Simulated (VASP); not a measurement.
VASP ran on this input.

POSCAR:
```
CeO2
1
    0.0000000000     2.7050000000     2.7050000000
    2.7050000000     0.0000000000     2.7050000000
    2.7050000000     2.7050000000     0.0000000000
Ce O
1 2
Direct
 -0.0129390018   0.0129390018   0.0314232902
  0.2500000000   0.2500000000   0.2500000000
  0.7500000000   0.7500000000   0.7500000000
```

### KPOINTS
```
Automatic mesh
0
Gamma
5 5 5
0 0 0
```

INCAR:
```
SYSTEM = CeO2
PREC = Accurate
ENCUT = 520
EDIFF = 1E-6
NELM = 100
ALGO = Normal
LREAL = .FALSE.
LASPH = .TRUE.
ISMEAR = 0
SIGMA = 0.05
GGA = PE
LMAXMIX = 6
LWAVE = .FALSE.
LCHARG = .FALSE.
ISIF = 2
IBRON = 2
NSW = 10
POTIM = 0.5
ISYM = 0
```

POTCAR, in this order: Ce O (PBE.64 set). Program: vasp_std.

What VASP printed:

File standard output:
```
...
DAV:   2    -0.261438539172E+02   -0.13719E-06   -0.20188E-06  1584   0.156E-02
      2 T=     0. E= -.26143751E+02 F= -.26143854E+02 E0= -.26143854E+02  EK= 0.10330E-03 SP= 0.00E+00 SK= 0.00E+00
 bond charge predicted
 prediction of wavefunctions
       N       E                     dE             d eps       ncg     rms          rms(c)
DAV:   1    -0.261440383933E+02   -0.18461E-03   -0.72949E-05  2032   0.836E-02    0.512E-03
DAV:   2    -0.261440388728E+02   -0.47950E-06   -0.61862E-06  2832   0.211E-02
      3 T=     1. E= -.26143751E+02 F= -.26144039E+02 E0= -.26144039E+02  EK= 0.28800E-03 SP= 0.00E+00 SK= 0.00E+00
 bond charge predicted
 prediction of wavefunctions
       N       E                     dE             d eps       ncg     rms          rms(c)
DAV:   1    -0.261443145438E+02   -0.27615E-03   -0.60421E-04  2016   0.200E-01    0.103E-02
DAV:   2    -0.261443158935E+02   -0.13497E-05   -0.15807E-05  2928   0.401E-02    0.508E-03
DAV:   3    -0.261443157476E+02    0.14595E-06   -0.17130E-06  1472   0.135E-02
      4 T=     2. E= -.26143751E+02 F= -.26144316E+02 E0= -.26144316E+02  EK= 0.56499E-03 SP= 0.00E+00 SK= 0.00E+00
 bond charge predicted
 prediction of wavefunctions
       N       E                     dE             d eps       ncg     rms          rms(c)
DAV:   1    -0.261446817100E+02   -0.36582E-03   -0.10485E-03  2016   0.263E-01    0.786E-03
DAV:   2    -0.261446841224E+02   -0.24124E-05   -0.25910E-05  2920   0.506E-02    0.531E-03
DAV:   3    -0.261446840328E+02    0.89626E-07   -0.92858E-07  1256   0.104E-02
      5 T=     4. E= -.26143751E+02 F= -.26144684E+02 E0= -.26144684E+02  EK= 0.93347E-03 SP= 0.00E+00 SK= 0.00E+00
 bond charge predicted
 prediction of wavefunctions
       N       E                     dE             d eps       ncg     rms          rms(c)
DAV:   1    -0.261451390108E+02   -0.45489E-03   -0.16636E-03  2016   0.331E-01    0.105E-02
DAV:   2    -0.261451428010E+02   -0.37902E-05   -0.41049E-05  2952   0.643E-02    0.895E-03
DAV:   3    -0.261451425991E+02    0.20189E-06   -0.10387E-06  1424   0.978E-03
      6 T=     5. E= -.26143750E+02 F= -.26145143E+02 E0= -.26145143E+02  EK= 0.13922E-02 SP= 0.00E+00 SK= 0.00E+00
 bond charge predicted
 prediction of wavefunctions
       N       E                     dE             d eps       ncg     rms          rms(c)
DAV:   1    -0.261456845978E+02   -0.54180E-03   -0.23678E-03  2016   0.395E-01    0.837E-03
DAV:   2    -0.261456901895E+02   -0.55917E-05   -0.59248E-05  2952   0.789E-02    0.148E-02
DAV:   3    -0.261456901927E+02   -0.32937E-08   -0.20114E-06  2008   0.112E-02
      7 T=     8. E= -.26143750E+02 F= -.26145690E+02 E0= -.26145690E+02  EK= 0.19397E-02 SP= 0.00E+00 SK= 0.00E+00
 bond charge predicted
 prediction of wavefunctions
       N       E                     dE             d eps       ncg     rms          rms(c)
DAV:   1    -0.261463177526E+02   -0.62756E-03   -0.32256E-03  2016   0.461E-01    0.147E-02
DAV:   2    -0.261463248104E+02   -0.70579E-05   -0.77385E-05  2840   0.886E-02    0.167E-02
DAV:   3    -0.261463246750E+02    0.13540E-06   -0.26515E-06  2272   0.123E-02
      8 T=    10. E= -.26143750E+02 F= -.26146325E+02 E0= -.26146325E+02  EK= 0.25744E-02 SP= 0.00E+00 SK= 0.00E+00
 bond charge predicted
 prediction of wavefunctions
       N       E                     dE             d eps       ncg     rms          rms(c)
DAV:   1    -0.261470348298E+02   -0.71002E-03   -0.41393E-03  2016   0.521E-01    0.113E-02
DAV:   2    -0.261470441866E+02   -0.93569E-05   -0.98884E-05  2904   0.991E-02    0.165E-02
DAV:   3    -0.261470442594E+02   -0.72734E-07   -0.34418E-06  2360   0.137E-02
      9 T=    13. E= -.26143750E+02 F= -.26147044E+02 E0= -.26147044E+02  EK= 0.32943E-02 SP= 0.00E+00 SK= 0.00E+00
 bond charge predicted
 prediction of wavefunctions
       N       E                     dE             d eps       ncg     rms          rms(c)
DAV:   1    -0.261478352742E+02   -0.79109E-03   -0.52849E-03  2016   0.590E-01    0.162E-02
DAV:   2    -0.261478470241E+02   -0.11750E-04   -0.12731E-04  2848   0.113E-01    0.207E-02
DAV:   3    -0.261478470330E+02   -0.89444E-08   -0.47901E-06  2712   0.154E-02
     10 T=    16. E= -.26143750E+02 F= -.26147847E+02 E0= -.26147847E+02  EK= 0.40973E-02 SP= 0.00E+00 SK= 0.00E+00
 bond charge predicted
 prediction of wavefunctions
 wavefunctions rotated
```

**OUTCAR**
```
------------------------ aborting loop because EDIFF is reached ----------------------------------------
  FORCE on cell =-STRESS in cart. coord.  units (eV):
  Direction    XX          YY          ZZ          XY          YZ          ZX
  --------------------------------------------------------------------------------------
  Total        1.5887761      1.6851906      1.7064003      0.0530211      0.0000252      0.0000465
  in kB       64.3045156     68.2068190     69.0652669      2.1459884      0.0010191      0.0018824
  external PRESSURE =      67.1922005 kB  Pullay stress =       0.0000000 kB
  kinetic pressure (ideal gas correction) =      0.10 kB
  total pressure  =     67.29 kB
  Total+kin.    64.555      68.251      69.069       2.251       0.001       0.002
  volume of cell :       39.59
      direct lattice vectors                 reciprocal lattice vectors
     0.000000000  2.705000000  2.705000000    -0.184842884  0.184842884  0.184842884
     2.705000000  0.000000000  2.705000000     0.184842884 -0.184842884  0.184842884
     2.705000000  2.705000000  0.000000000     0.184842884  0.184842884 -0.184842884
 POSITION                                       TOTAL-FORCE (eV/Angst)
 -----------------------------------------------------------------------------------
      0.11929      2.75470      2.70500        -0.887321     -0.371015      0.000024
      1.35559      1.35378      1.35292         0.445102      0.186193      0.052601
      4.06060      4.05880      4.05709         0.445021      0.185981     -0.052605
 -----------------------------------------------------------------------------------
    total drift:                                0.002802      0.001159      0.000020
  FREE ENERGIE OF THE ION-ELECTRON SYSTEM (eV)
  ---------------------------------------------------
  free  energy   TOTEN  =       -26.1478470330 eV

  energy  without entropy=      -26.1478470330  energy(sigma->0) =      -26.14784703
  ENERGY OF THE ELECTRON-ION-THERMOSTAT SYSTEM (eV)
  ---------------------------------------------------
% ion-electron   TOTEN  =       -26.147847  see above
  kinetic energy EKIN   =         0.004097
  kin. lattice  EKIN_LAT=         0.000000  (temperature   15.85 K)
  nose potential ES     =         0.000000
  nose kinetic   EPS    =         0.000000
  ---------------------------------------------------
  total energy   ETOTAL =       -26.143750 eV
```
(Selected blocks of OUTCAR.)

### Question
The run ends quietly. Is anything wrong with it?

### Answer
The cause: IBRION is misspelt, so VASP ignores the line and takes its default. The run ends without an error. Against the sound run, the energy per atom (σ→0) increases by 0.021 eV/atom; the pressure rises by 1.33 GPa; the largest force goes up by 0.996 eV/Å. To mend it, set IBRION = 2, set NSW = 40, set EDIFFG = -0.01, remove IBRON, remove POTIM, remove ISYM.

The mended run (PBE GGA, plane waves, VASP's PBE PAW potentials (set 64)) converges, and its OSZICAR ends with
```
   6 F= -.26207919E+02 E0= -.26207919E+02  d E =-.314405E-03
```

The compound is CeO2 in the fluorite structure. The cell was not relaxed at this level, atoms are displaced from their ideal sites. The run is not spin-polarised, so no magnetic state was tried.
